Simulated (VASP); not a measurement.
OSZICAR of a VASP run on CsI (CsCl type):

**OSZICAR**
```
       N       E                     dE             d eps       ncg     rms          rms(c)
DAV:   1     0.681528079055E+02    0.68153E+02   -0.49034E+03   480   0.447E+02
DAV:   2    -0.330790143448E+00   -0.68484E+02   -0.63502E+02   616   0.946E+01
DAV:   3    -0.550362898622E+01   -0.51728E+01   -0.51443E+01   624   0.274E+01
DAV:   4    -0.556730816807E+01   -0.63679E-01   -0.63669E-01   600   0.334E+00
DAV:   5    -0.556777002268E+01   -0.46185E-03   -0.46183E-03   624   0.229E-01    0.160E+00
DAV:   6    -0.544831209690E+01    0.11946E+00   -0.45143E-02   544   0.956E-01    0.108E+00
DAV:   7    -0.542410714231E+01    0.24205E-01   -0.58232E-02   632   0.965E-01    0.599E-01
DAV:   8    -0.542822463666E+01   -0.41175E-02   -0.12064E-02   528   0.401E-01    0.144E-01
DAV:   9    -0.542783150982E+01    0.39313E-03   -0.32105E-04   616   0.791E-02    0.465E-02
DAV:  10    -0.542788982755E+01   -0.58318E-04   -0.28104E-04   544   0.582E-02    0.487E-02
DAV:  11    -0.542787226590E+01    0.17562E-04   -0.21506E-05   536   0.167E-02    0.196E-02
DAV:  12    -0.542787294609E+01   -0.68019E-06   -0.36108E-06   632   0.724E-03
   1 F= -.54278729E+01 E0= -.54278729E+01  d E =-.100301E-13
```

**Question.** Which electronic solver shows in the log?

**Answer.** It is blocked Davidson (ALGO = Normal, or the opening steps of other solvers). The INCAR had ALGO = Normal.

**Question.** Can the final energy be trusted as converged?

**Answer.** The calculation finished and met its thresholds. It stopped with EDIFF = 1E-6, NELM = 100 (PBE GGA, plane waves, VASP's PBE PAW potentials (set 64)).

The compound is CsI in the CsCl type structure. The cell was not relaxed at this level. The run is one of a series of settings (NBANDS = 24 against the base run), some of them coarse on purpose.
